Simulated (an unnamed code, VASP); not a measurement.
**GaPCl2: VASP beside the unnamed code**

```
Ga P Cl
1.0
     3.93156    0.00000    0.00000
    -1.96578    3.40483    0.00000
     0.00000    0.00000   33.98667
Ga P Cl
1 1 2
Direct
  0.33333 0.66667 0.48236
  0.66667 0.33333 0.46021
  0.33333 0.66667 0.54551
  0.66667 0.33333 0.39944
```

The cell was built by a generator and needn't be a form met in nature.

Alike in both runs: functional PBE; dispersion D3(BJ); k mesh 6 × 6 × 1; occupations gaussian, width 0.1 eV; no spin polarisation.

The unnamed code relaxed the structure, and its values are those at the end. VASP's run is a single point on that final structure, the one shown.

|  | VASP | unnamed code |
| --- | --- | --- |
| version | VASP 6.6.1 | unnamed code |
| potentials or method | VASP PAW PBE potentials, release 64 (Ga_d, P, Cl) | scalar-relativistic, plane waves, PAW |
| plane-wave cutoff (eV) | 520 | 420 |
| valence electrons in the cell | 32 | 32 |

|  | VASP | unnamed code | unnamed code less VASP |
| --- | --- | --- | --- |
| gap on the k mesh at the Fermi level (eV) | 1.57 | 1.57 | +0.005 |
| least direct gap on the mesh (eV) | 1.57 | 1.57 | +0.005 |
| rms of the force components (eV/Å) | 0.043 | 0.000 | -0.0428 |

The unnamed code warned: «slab_cell_height_set».

Expect the measured gap to be larger: semilocal functionals such as PBE lack the derivative discontinuity.
